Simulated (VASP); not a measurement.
Level of theory: LDA (Ceperley-Alder, Perdew-Zunger), VASP's LDA PAW potentials (set 64) (plane waves; VASP).

Input for VASP

INCAR:
```
ALGO = Normal
EDIFF = 1E-6
ENCUT = 300
ISIF = 2
ISMEAR = -1
LASPH = T
LCHARG = F
LMAXMIX = 6
LREAL = F
LWAVE = F
NELM = 100
PREC = Accurate
SIGMA = 0.05
SYSTEM = Pt
```

POSCAR:
```
Pt
1
    0.0000000000     2.0031200000     2.0031200000
    2.0031200000     0.0000000000     2.0031200000
    2.0031200000     2.0031200000     0.0000000000
Pt
1
Direct
  0.0000000000   0.0000000000   0.0000000000
```

**KPOINTS**
```
Automatic mesh
0
Gamma
19 19 19
0 0 0
```

POTCAR, in this order: Pt (LDA.64 set). Program: vasp_std.

At this cut-off the stress carries a Pulay error, which pulls relaxed volumes low. Unless said otherwise, spin-orbit coupling is left out, though it shifts the bands of the heavy elements here.

Q: What does the run give for the energy per atom (σ→0), pressure, band gap (on the k-mesh)?

A: 
The energy per atom (σ→0) is -7.424 eV/atom and the band gap (on the k-mesh) is none (metal, semimetal or under 0.01 eV). The pressure is -20.95 GPa.

OSZICAR:
```
...
DAV:   4    -0.787787049618E+01   -0.37449E-03   -0.37448E-03  4429   0.551E-01
DAV:   5    -0.787787337196E+01   -0.28758E-05   -0.28764E-05  4548   0.442E-02    0.109E+01
DAV:   6    -0.747171331663E+01    0.40616E+00   -0.12267E+00  4041   0.963E+00    0.561E+00
DAV:   7    -0.743681292951E+01    0.34900E-01   -0.12585E-01  4265   0.292E+00    0.247E+00
DAV:   8    -0.743266684521E+01    0.41461E-02   -0.35973E-03  4235   0.620E-01    0.458E-01
DAV:   9    -0.743254173820E+01    0.12511E-03   -0.94985E-05  4217   0.106E-01    0.330E-02
DAV:  10    -0.743254259543E+01   -0.85723E-06   -0.21147E-06  4351   0.125E-02
   1 F= -.74325426E+01 E0= -.74235384E+01  d E =-.180084E-01
```

The structure is fcc Pt from a computed database's entry, with its cell scaled, so the pressure is that of a stretched crystal; how it stands against other phases isn't given here. The cell was not relaxed at this level. The run is one of a series of settings (GGA removed, POTCAR Pt (LDA.64 set) against the base run), some of them coarse on purpose.
